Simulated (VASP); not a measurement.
Input:

```yaml
crystal:
  lattice:
    - [3.74306, 0.00000, 0.00000]
    - [-1.87153, 3.24158, 0.00000]
    - [0.00000, 0.00000, 16.48878]
  atoms:
    - { symbol: Ga, position: [0.00000, 0.00000, 0.07360] }
    - { symbol: Ga, position: [0.00000, 0.00000, 0.92640] }
    - { symbol: Ga, position: [0.66667, 0.33333, 0.42641] }
    - { symbol: Ga, position: [0.66667, 0.33333, 0.57359] }
    - { symbol: Se, position: [0.66667, 0.33333, 0.85517] }
    - { symbol: Se, position: [0.66667, 0.33333, 0.14483] }
    - { symbol: Se, position: [0.33333, 0.66667, 0.64482] }
    - { symbol: Se, position: [0.33333, 0.66667, 0.35518] }
```

All values below come from PBEsol GGA, VASP's PBE PAW potentials (set 64) (plane waves; VASP 6.6.1). Numerical set-up: 400 eV cut-off, Gaussian smearing of 0.050 eV, potentials Ga_d Se.

Without a dispersion term in the relaxation, distances and binding between the weakly bound layers, chains or molecules are unreliable, and so is what depends on them.

Question: Estimate the band gap (along the path) with the smallest direct gap where there is one.

Answer: 
```json
{
  "band gap (along the path)": "1.11 eV",
  "smallest direct gap (along the path)": "1.11 eV"
}
```

The absolute energy has meaning only against runs of the same code, potentials and settings.

The structure comes from a computed database's GaSe entry (P-6m2); how it stands against other phases isn't given here. It was relaxed first.
